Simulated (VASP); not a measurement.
Given:

```
S2Si
1.0
   -2.70843     2.70843     4.34455
    2.70843    -2.70843     4.34455
    2.70843     2.70843    -4.34455
S Si
4 2
Direct
  0.37500   0.35612   0.48112
  0.64388   0.12500   0.01888
  0.87500   0.89388   0.51888
  0.10612   0.62500   0.98112
  0.00000   0.00000   0.00000
  0.75000   0.25000   0.50000
```

Calculation: PBE GGA with D3 dispersion (Becke-Johnson damping), VASP's PBE PAW potentials (set 64) (plane waves; VASP). Settings: 400 eV cut-off, 7×7×7 Γ-centred mesh, Gaussian smearing of 0.010 eV, potentials S Si.

Task: Give the direction-averaged independent-particle dielectric function (no local fields, no excitons; a broadening of 0.1 eV leaves a tail below the gap, and fine structure carries the noise of the k-mesh).

Result: 
```
ħω (eV)     ε₁     ε₂
-------  -----  -----
0.00      6.32   0.00
0.60      6.37   0.02
1.30      6.59   0.04
1.90      6.95   0.08
2.60      7.70   0.15
3.20      9.02   0.35
3.90     12.33   3.49
4.50     10.93   6.85
5.20      7.43   8.40
5.80      4.35  10.95
6.50      1.57  10.07
7.10      0.10   7.36
7.80     -0.18   6.79
8.40     -1.09   6.60
9.10     -2.06   5.45
9.70     -2.06   3.91
10.40    -2.18   3.48
11.00    -1.82   2.69
11.70    -1.71   2.01
12.30    -1.54   1.71
13.00    -1.34   1.36
13.60    -1.15   1.12
14.30    -0.89   0.87
15.00    -0.69   0.75
```
ε₂ peaks at 5.9 eV (height 11.1); ε₁(0) averages 6.32, so the electronic refractive index below the gap tends to √6.32 = 2.51.

The structure comes from a measured SiS2 entry (I-42d) of the Crystallography Open Database, whose conditions weren't checked. It was relaxed first.
